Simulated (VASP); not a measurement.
Computed with PBE GGA with spin-orbit coupling, VASP's PBE PAW potentials (set 64) (plane waves; VASP 6.6.1).

VASP input:

INCAR:
```
# general
SYSTEM        = Yb
PREC          = Accurate
ENCUT         = 300   # plane-wave cut-off (eV)
LREAL         = .FALSE.   # projection in real space or not
LASPH         = .TRUE.

# electronic loop
EDIFF         = 1E-6
NELM          = 100
ALGO          = Normal   # blocked Davidson
LMAXMIX       = 6

# smearing
ISMEAR        = -1   # Fermi-Dirac
SIGMA         = 0.05

# functional
GGA           = PE   # PBE
GGA_COMPAT    = .FALSE.

# spin
MAGMOM        = 0.0 0.0 0.0
LSORBIT       = .TRUE.
LNONCOLLINEAR = .TRUE.

# ions
ISIF          = 2   # forces and stress, cell fixed

# output
LWAVE         = .FALSE.
LCHARG        = .FALSE.
LORBIT        = 11   # lm-projected
```

File POSCAR:
```
Yb
3.8749450
  0.0000000000   0.7071068105   0.7071068105
  0.7071068105   0.0000000000   0.7071068105
  0.7071068105   0.7071068105   0.0000000000
Yb
1
direct
  0.0000000000   0.0000000000   0.0000000000
```

### KPOINTS
```
Automatic
0
Gamma
 14 14 14
0 0 0
```

POTCAR, in this order: Yb_2 (PBE.64 set). Program: vasp_ncl.

The 4f electrons are frozen in the core of the potential for divalent Yb, so the 4f levels are missing from the bands. The full 4f shell of divalent Yb carries no moment.

Q: Predict the energy per atom (σ→0), band gap (on the k-mesh).

A: 
```
Item                                                         Value
------------------------  ----------------------------------------
energy per atom (σ→0)                               -1.775 eV/atom
band gap (on the k-mesh)  none (metal, semimetal or under 0.01 eV)
```

OSZICAR:
```
...
DAV:   6    -0.177486350605E+01   -0.65435E-02   -0.13123E-03  3944   0.362E-01    0.513E+00
DAV:   7    -0.177819693273E+01   -0.33334E-02   -0.10668E-03  4104   0.331E-01    0.277E+00
DAV:   8    -0.177902081042E+01   -0.82388E-03   -0.43193E-04  4048   0.215E-01    0.419E-02
DAV:   9    -0.177902069897E+01    0.11145E-06   -0.55775E-05  3728   0.663E-02    0.104E-02
DAV:  10    -0.177902213384E+01   -0.14349E-05   -0.37609E-06  4456   0.189E-02    0.387E-03
DAV:  11    -0.177902087372E+01    0.12601E-05   -0.19539E-06  3640   0.125E-02    0.250E-03
DAV:  12    -0.177902091830E+01   -0.44581E-07   -0.97108E-08  1984   0.283E-03
   1 F= -.17790209E+01 E0= -.17750512E+01  d E =-.793954E-02  mag=    -0.0000     0.0000     0.0000
```

The structure is a typed Yb crystal. The cell was not relaxed at this level. The run is one of a series of settings (GGA_COMPAT = .FALSE., LNONCOLLINEAR = .TRUE., LSORBIT = .TRUE., MAGMOM = 0.0 0.0 0.0, program vasp_ncl against the base run), some of them coarse on purpose.
